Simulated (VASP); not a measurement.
OSZICAR of a VASP run on YN (rock salt):

File OSZICAR:
```
       N       E                     dE             d eps       ncg     rms          rms(c)
DAV:   1     0.407539476529E+02    0.40754E+02   -0.89602E+03  1128   0.137E+03
DAV:   2    -0.380641357034E+02   -0.78818E+02   -0.73547E+02  1508   0.265E+02
DAV:   3    -0.415165754596E+02   -0.34524E+01   -0.34227E+01  1480   0.503E+01
DAV:   4    -0.416701551697E+02   -0.15358E+00   -0.15338E+00  1504   0.907E+00
DAV:   5    -0.416729549524E+02   -0.27998E-02   -0.27995E-02  1408   0.113E+00    0.324E+01
DAV:   6    -0.329838144709E+02    0.86891E+01   -0.11556E+01  1388   0.295E+01    0.306E+01
DAV:   7    -0.334108259889E+02   -0.42701E+00   -0.92639E-01  1468   0.829E+00    0.213E+01
DAV:   8    -0.331461258814E+02    0.26470E+00   -0.57133E-01  1304   0.995E+00    0.289E+00
DAV:   9    -0.333234017090E+02   -0.17728E+00   -0.51148E-01  1320   0.907E+00    0.262E+00
DAV:  10    -0.334492787022E+02   -0.12588E+00   -0.20640E-01  1308   0.443E+00    0.883E-01
DAV:  11    -0.334443381094E+02    0.49406E-02   -0.80524E-03  1496   0.759E-01    0.783E-01
DAV:  12    -0.334409720758E+02    0.33660E-02   -0.11577E-02  1424   0.791E-01    0.267E-01
DAV:  13    -0.334414848626E+02   -0.51279E-03   -0.87230E-03  1368   0.680E-01    0.164E-01
DAV:  14    -0.334418365160E+02   -0.35165E-03   -0.18866E-03  1348   0.468E-01    0.126E-01
DAV:  15    -0.334419098336E+02   -0.73318E-04   -0.12303E-04  1412   0.841E-02    0.103E-01
DAV:  16    -0.334420005349E+02   -0.90701E-04   -0.30615E-04  1408   0.156E-01    0.458E-02
DAV:  17    -0.334420215028E+02   -0.20968E-04   -0.37551E-05  1676   0.594E-02    0.246E-02
DAV:  18    -0.334420094217E+02    0.12081E-04   -0.46812E-06  1392   0.220E-02    0.260E-03
DAV:  19    -0.334420166690E+02   -0.72473E-05   -0.84101E-07  1336   0.729E-03    0.629E-03
DAV:  20    -0.334420107276E+02    0.59414E-05   -0.46190E-07  1360   0.718E-03    0.111E-03
DAV:  21    -0.334420125117E+02   -0.17841E-05   -0.31100E-08   604   0.202E-03    0.547E-04
DAV:  22    -0.334420121510E+02    0.36073E-06   -0.69371E-09   604   0.998E-04    0.590E-04
DAV:  23    -0.334420121236E+02    0.27389E-07   -0.10301E-09   592   0.396E-04
   1 F= -.33442012E+02 E0= -.33442012E+02  d E =0.000000E+00
       N       E                     dE             ncg
       N       E                     dE             ncg
```

Question: Which electronic solver shows in the log?

Answer: It is blocked Davidson (ALGO = Normal, or the opening steps of other solvers). The INCAR had ALGO = Normal.

Question: Can the final energy be trusted as converged?

Answer: The run converged. It stopped with EDIFF = 1E-7, NELM = 100 (r2SCAN meta-GGA, plane waves, VASP's PBE PAW potentials (set 64)).

The compound is YN in the rock salt structure. It was relaxed first.
